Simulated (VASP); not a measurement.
All values below come from optB88-vdW, VASP's PBE PAW potentials (set 64) (plane waves; VASP 6.6.1).

The input files of a VASP run:

**POSCAR**
```
NbN
1
    0.0000000000     2.2120389338     2.2120389338
    2.2120389338    -0.0000000000     2.2120389338
    2.2120389338     2.2120389338    -0.0000000000
Nb N
1 1
Direct
  0.0000000000   0.0000000000   0.0000000000
  0.5000000000   0.5000000000   0.5000000000
```

### KPOINTS
```
k-points along high-symmetry lines
15
Line-mode
Reciprocal
  0.000000   0.000000   0.000000 ! GAMMA
  0.500000   0.000000   0.500000 ! X

  0.500000   0.000000   0.500000 ! X
  0.625000   0.250000   0.625000 ! U

  0.375000   0.375000   0.750000 ! K
  0.000000   0.000000   0.000000 ! GAMMA

  0.000000   0.000000   0.000000 ! GAMMA
  0.500000   0.500000   0.500000 ! L

  0.500000   0.500000   0.500000 ! L
  0.500000   0.250000   0.750000 ! W

  0.500000   0.250000   0.750000 ! W
  0.500000   0.000000   0.500000 ! X
```

**INCAR**
```
! general
SYSTEM   = NbN
PREC     = Accurate
ENCUT    = 520
LREAL    = F
LASPH    = T
ICHARG   = 11

! electronic loop
EDIFF    = 1E-7
NELM     = 100
ALGO     = Normal
LMAXMIX  = 4

! smearing
ISMEAR   = 0
SIGMA    = 0.05

! functional
GGA      = BO
LUSE_VDW = T
AGGAC    = 0.0
PARAM1   = 0.1833333333
PARAM2   = 0.22

! output
LWAVE    = F
LCHARG   = F
LORBIT   = 11
```

POTCAR, in this order: Nb_sv N (PBE.64 set). Program: vasp_std. Read from the step before: CHGCAR.

The resulting files:

### OSZICAR
```
       N       E                     dE             d eps       ncg     rms          rms(c)
DAV:   1     0.173508955809E+03    0.17351E+03   -0.10538E+04  2356   0.145E+03
DAV:   2    -0.545356049003E+01   -0.17896E+03   -0.17295E+03  2775   0.497E+02
DAV:   3    -0.142413047203E+02   -0.87877E+01   -0.82912E+01  3371   0.920E+01
DAV:   4    -0.147351360249E+02   -0.49383E+00   -0.49194E+00  3432   0.208E+01
DAV:   5    -0.147535066743E+02   -0.18371E-01   -0.18363E-01  3537   0.318E+00
DAV:   6    -0.147539852201E+02   -0.47855E-03   -0.47854E-03  3428   0.450E-01
DAV:   7    -0.147539912142E+02   -0.59941E-05   -0.59930E-05  3277   0.432E-02
DAV:   8    -0.147539913130E+02   -0.98802E-07   -0.99862E-07  2669   0.602E-03
   1 F= -.14753991E+02 E0= -.14753553E+02  d E =-.876143E-03
```

**OUTCAR**
```
 val. band max:       12.8232652839   @ k =   0.2143   0.2143   0.2143

 cond. band min:      12.8386339280   @ k =   0.1339   0.1339   0.2679



 k-point     1 :       0.0000    0.0000    0.0000
  band No.  band energies     occupation
      1     -42.9157      2.00000
      2     -18.5895      2.00000
      3     -18.5895      2.00000
      4     -18.5895      2.00000
      5      -3.8381      2.00000
      6      10.2806      2.00000
      7      10.2806      2.00000
      8      10.2806      2.00000
      9      11.6145      2.00000
     10      11.6145      2.00000
     11      11.6145      2.00000
     12      13.4498      0.00000
     13      13.4498      0.00000

 k-point     2 :       0.0357    0.0000    0.0357
  band No.  band energies     occupation
      1     -42.9136      2.00000
      2     -18.6020      2.00000
      3     -18.5935      2.00000
      4     -18.5935      2.00000
      5      -3.8030      2.00000
      6       9.9548      2.00000
      7      10.1750      2.00000
      8      10.1750      2.00000
      9      11.5612      2.00000
     10      11.7774      2.00000
     11      11.7774      2.00000
     12      13.4675      0.00000
     13      13.7590      0.00000

 k-point     3 :       0.0714    0.0000    0.0714
  band No.  band energies     occupation
      1     -42.9077      2.00000
      2     -18.6384      2.00000
      3     -18.6051      2.00000
      4     -18.6051      2.00000
      5      -3.7012      2.00000
      6       9.2449      2.00000
      7       9.9556      2.00000
      8       9.9556      2.00000
      9      11.4088      2.00000
     10      12.1663      2.00000
     11      12.1663      2.00000
     12      13.5202      0.00000
     13      14.3926      0.00000

 k-point     4 :       0.1071    0.0000    0.1071
  band No.  band energies     occupation
      1     -42.8981      2.00000
      2     -18.6956      2.00000
      3     -18.6238      2.00000
      4     -18.6238      2.00000
...
```

The density is held fixed in this step, so its total energy and stress have no physical meaning.

The compound is NbN in the rock salt structure, the cubic δ form, which competes with hexagonal ones. It was relaxed first.
